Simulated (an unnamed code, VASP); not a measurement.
**Ga2SbAs in VASP and in the unnamed code**

```
CELL_PARAMETERS angstrom
2.09030 1.20684 6.82145
-2.09030 1.20684 6.82145
0.00000 -2.41367 6.82145
ATOMIC_POSITIONS crystal
As 0.00014 0.00014 0.00014
Sb 0.50008 0.50008 0.50008
Ga 0.62976 0.62976 0.62976
Ga 0.12002 0.12002 0.12002
```

Alike in both runs: task single point; functional r2SCAN; k mesh 8 × 8 × 8; occupations fermi-dirac, width 0.02 eV; no spin polarisation.

|  | VASP | unnamed code |
| --- | --- | --- |
| version | VASP 6.6.1 | unnamed code |
| potentials or method | VASP PAW PBE potentials, release 64 (As, Sb, Ga_d) | plane waves, PAW |
| plane-wave cutoff (eV) | 520 | 500 |
| valence electrons in the cell | 36 | 56 |

|  | VASP | unnamed code | unnamed code less VASP |
| --- | --- | --- | --- |
| pressure (GPa) | 0.0 | 0.0 | -0.08 |
| largest component of the traceless stress (GPa) | 0.08 | 0.09 | +0.004 |
| rms of the force components (eV/Å) | 0.002 | 0.005 | +0.0023 |

Atom by atom the forces differ by 0.004 eV/Å (rms over components). With one functional, cell and mesh, what is left measures potentials, basis and numerics. The two sets of potentials don't hold the same shells in valence.

Caveats: the PAW data sets were made with another functional, which shifts forces and pressure a little (VASP). The runs have no spin-orbit coupling, so splittings on Sb are missing.

Cost of the runs:

- unnamed code: 61 s of wall time on 2 threads (processor not recorded), started by `dft run input.yaml --threads 2 --pin off --max-ram 2211MiB --backend cpu --events-out ev --progress --plain --runs-dir out`.

Each time is that of a single run on a host shared with other jobs, which can slow it. A time includes anything else that the run computed. The unnamed code was a development build.
